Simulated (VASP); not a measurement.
Output of a VASP run:

### OSZICAR
```
       N       E                     dE             d eps       ncg     rms          rms(c)
DAV:   1    -0.369994111047E+03   -0.36999E+03   -0.68974E-06   602   0.106E-02    0.264E-03
RMM:   2    -0.369994110713E+03    0.33398E-06   -0.11398E-06   409   0.270E-03    0.131E-03
RMM:   3    -0.369994110646E+03    0.67197E-07   -0.10347E-06   477   0.191E-03    0.107E-03
RMM:   4    -0.369994110628E+03    0.18150E-07   -0.89106E-08   291   0.679E-04
   1 F= -.36999411E+03 E0= -.36999411E+03  d E =-.474919E-13  mag=     1.0000
```

File OUTCAR:
```
------------------------ aborting loop because EDIFF is reached ----------------------------------------
  FORCE on cell =-STRESS in cart. coord.  units (eV):
  Direction    XX          YY          ZZ          XY          YZ          ZX
  --------------------------------------------------------------------------------------
  Total       -9.8483967     -9.8474877     -8.8827879     -0.0006965      0.0057534     -0.0025534
  in kB      -25.8118898    -25.8095073    -23.2811035     -0.0018256      0.0150791     -0.0066924
  external PRESSURE =     -24.9675002 kB  Pullay stress =       0.0000000 kB
  volume of cell :      611.30
      direct lattice vectors                 reciprocal lattice vectors
     8.486959016  0.000000000  0.000000000     0.117827834  0.000000000  0.000000000
     0.000000000  8.486959016  0.000000000     0.000000000  0.117827834  0.000000000
     0.000000000  0.000000000  8.486959016     0.000000000  0.000000000  0.117827834
 POSITION                                       TOTAL-FORCE (eV/Angst)
 -----------------------------------------------------------------------------------
      4.24380      8.48550      0.00464         0.002188      0.001269      0.001426
      6.36902      2.11716      0.00235         0.000501      0.000054      0.001193
      6.36777      8.48496      2.12064         0.000451      0.004282      0.003480
      0.00044      8.48629      0.00062         0.002145     -0.001406      0.010660
      2.12046      2.11835      0.00399        -0.003931     -0.001132     -0.003170
      4.24535      4.24124      8.45072        -0.004596      0.004070     -0.025728
      6.36829      6.36595      0.00275         0.004871      0.004276      0.001965
      2.12018      8.48626      2.12225         0.006916     -0.000888     -0.002734
      4.24457      2.10833      2.12004         0.001769      0.013672     -0.004008
      6.37819      4.24116      2.11831        -0.014082      0.007744      0.004039
      4.24475      8.48483      4.24696        -0.001384      0.005171     -0.011688
      6.37460      2.11290      4.24651        -0.008880      0.001854      0.001064
      6.37187      8.48501      6.37180         0.002374      0.003286     -0.002139
      0.00148      4.24265      0.00366        -0.002294     -0.000031     -0.000337
      2.11998      6.36758      0.00434        -0.000286     -0.003548     -0.004024
      0.00114      2.11976      2.12009         0.001818     -0.004521      0.004177
      2.11163      4.24382      2.11960         0.011925     -0.010446     -0.001500
      4.24442      6.37556      2.12069         0.004658     -0.011132     -0.007840
      0.00079      8.48653      4.24628         0.001599     -0.004430      0.003912
      2.11563      2.11330      4.24716         0.006493      0.006451      0.001983
      6.37439      6.37089      4.24741        -0.007858     -0.002879     -0.002521
      2.11709      8.48623      6.37273        -0.001221     -0.001337     -0.004416
      4.24505      2.10707      6.37582        -0.001729      0.001191     -0.003382
      6.37933      4.24118      6.37506         0.002591      0.004315      0.000184
      0.00072      6.36593      2.12079        -0.000064      0.000429      0.003573
      0.00161      4.24282      4.24494        -0.002171     -0.000775     -0.000974
      2.11589      6.37184      4.24802         0.000151     -0.002851     -0.000637
      0.00155      2.11556      6.37087         0.000408     -0.004643      0.004428
      2.11104      4.24292      6.37536        -0.003348     -0.003108      0.003527
      4.24472      6.37642      6.37647        -0.000347      0.000167     -0.004769
      0.00145      6.36966      6.37155        -0.002030      0.002084      0.002287
      6.35708      2.13048      2.12963        -0.005089     -0.005231      0.000336
      0.00130      4.24277      2.14523         0.000287     -0.000479     -0.005591
      0.00189      2.14528      4.24217        -0.004412     -0.008237      0.001518
      2.13277      2.13084      2.13098        -0.001394      0.000263     -0.007249
      6.35699      6.35391      2.13005        -0.005389     -0.000172     -0.002473
      0.00065      8.48638      2.13048         0.000849     -0.002392      0.008889
      4.24543      2.24900      4.24782        -0.004651     -0.000891      0.009445
      6.23857      4.24138      4.24693        -0.001867      0.006909      0.012387
      0.00104      6.34053      4.24308         0.002944      0.002853     -0.002663
      6.35910      2.12738      6.36266         0.003322     -0.000855      0.004631
      0.00107      4.24246      6.34628         0.005527     -0.000136      0.003927
      0.00079      2.13015      0.00535         0.004077      0.000702      0.003619
      2.13232      6.35462      2.13165        -0.000907      0.002937     -0.010036
      4.24390      8.48560      2.14677         0.005164     -0.000590     -0.009331
      2.25218      4.24312      4.24799        -0.002162     -0.005782      0.010083
      4.24484      6.23592      4.24842         0.004166     -0.003595      0.008680
      6.34227      8.48519      4.24342         0.006386      0.003400     -0.007032
      2.13076      2.12831      6.36413        -0.003026     -0.000806     -0.003645
      4.24587      4.24175      6.24067        -0.006806      0.001180      0.012851
      6.35888      6.35553      6.36360         0.002103      0.007570      0.000476
      0.00113      8.48611      6.36026        -0.000796     -0.001049      0.005651
      4.24433      2.14072      0.00038         0.002568     -0.006814     -0.001344
      6.34545      4.24146      8.48645         0.010947      0.002665      0.000428
      0.00037      6.35530      0.00567         0.004862     -0.002183      0.003520
      2.14661      8.48622      4.24408        -0.004470     -0.001341     -0.006122
...
```
(Selected blocks of OUTCAR.)

**POSCAR**
```
AlMg31O31
1
    8.4869590160     0.0000000000     0.0000000000
    0.0000000000     8.4869590160     0.0000000000
    0.0000000000     0.0000000000     8.4869590160
Mg O Al
31 31 1
Direct
  0.5000372268   0.9998280566   0.0005464441
  0.7504478516   0.2494606709   0.0002768790
  0.7503002386   0.9997641959   0.2498699316
  0.0000521544   0.9999210675   0.0000735663
  0.2498489181   0.2496008019   0.0004699319
  0.5002201586   0.4997362392   0.9957294600
  0.7503617092   0.7500859996   0.0003235949
  0.2498164130   0.9999177776   0.2500602897
  0.5001279469   0.2484195467   0.2497995774
  0.7515281677   0.4997263201   0.2495958090
  0.5001495373   0.9997489911   0.5004097656
  0.7511058218   0.2489581188   0.5003575055
  0.7507839148   0.9997706257   0.7507758479
  0.0001748690   0.4999020054   0.0004308704
  0.2497920993   0.7502784229   0.0005113591
  0.0001347293   0.2497663464   0.2498053258
  0.2488093745   0.5000396313   0.2497478801
  0.5001102301   0.7512182121   0.2498765480
  0.0000929184   0.9999493521   0.5003294561
  0.2492806638   0.2490060942   0.5004337756
  0.7510806714   0.7506676406   0.5004633713
  0.2494521926   0.9999141184   0.7508844592
  0.5001846879   0.2482712766   0.7512485554
  0.7516628283   0.4997293686   0.7511592829
  0.0000851281   0.7500834637   0.2498878960
  0.0001901791   0.4999223686   0.5001715457
  0.2493106374   0.7507797423   0.5005355161
  0.0001823684   0.2492714334   0.7506659843
  0.2487390731   0.4999341746   0.7511946257
  0.5001465973   0.7513203077   0.7513252722
  0.0001709247   0.7505228927   0.7507459299
  0.7490408331   0.2510296031   0.2509296356
  0.0001527242   0.4999158341   0.2527674069
  0.0002224949   0.2527739239   0.4998460489
  0.2512999418   0.2510721925   0.2510882010
  0.7490300421   0.7486678283   0.2509787795
  0.0000763355   0.9999313156   0.2510303635
  0.5002298353   0.2649950410   0.5005117029
  0.7350768152   0.4997520585   0.5004060598
  0.0001230724   0.7470913081   0.4999528430
  0.7492786504   0.2506644065   0.7496982222
  0.0001264851   0.4998795657   0.7477681284
  0.0000935669   0.2509911912   0.0006308802
  0.2512461936   0.7487512622   0.2511672555
  0.5000495837   0.9998395259   0.2529491944
  0.2653693278   0.4999578943   0.5005313080
  0.5001601296   0.7347652513   0.5005815738
  0.7472955030   0.9997913359   0.4999929803
  0.2510623951   0.2507740976   0.7498721263
  0.5002821800   0.4997958111   0.7353246159
  0.7492531653   0.7488586315   0.7498089512
  0.0001326951   0.9999004889   0.7494152578
  0.5001007672   0.2522366101   0.0000441995
  0.7476705863   0.4997626208   0.9999404764
  0.0000432403   0.7488310331   0.0006686442
  0.2529307189   0.9999131418   0.5000709161
  0.2510599370   0.7490657082   0.7499304986
  0.5001334091   0.9998275039   0.7478990805
  0.2526105622   0.4999528818   0.0001021433
  0.5000218261   0.7473623027   0.0000948197
  0.7489149396   0.9998674082   0.0006614067
  0.2511628735   0.9999198294   0.0008253989
  0.5002899382   0.4997531298   0.5038046245
```

Q: Write an INCAR and KPOINTS that could have produced this output.

A: One answer among several that fit: the input of the run itself, PBE GGA, plane waves, VASP's PBE PAW potentials (set 64).

**INCAR**
```
ALGO  =  Fast
EDIFF  =  1E-6
ENCUT  =  400
GGA  =  PE
ISMEAR  =  0
ISPIN  =  2
ISYM  =  0
LASPH  =  .TRUE.
LCHARG  =  .FALSE.
LHYPERFINE  =  .TRUE.
LORBIT  =  11
LREAL  =  Auto
LWAVE  =  .FALSE.
MAGMOM  =  63*0.0159
NELM  =  100
NELMIN  =  4
NUPDOWN  =  1
PREC  =  Normal
SIGMA  =  0.05
SYSTEM  =  AlMg31O31
```

File KPOINTS:
```
Automatic mesh
0
Gamma
1 1 1
0 0 0
```

POTCAR, in this order: Mg O Al (PBE.64 set). Program: vasp_gam. Read from the step before: WAVECAR.

At this cut-off the stress carries a Pulay error, which pulls relaxed volumes low.  The supercell is sampled at Γ alone, which is coarse: total energies, pressure and levels can be off, energies of defects by several tenths of an eV.

The cell is a supercell with a defect, built from MgO (rock salt): Al_Mg-vac_O.
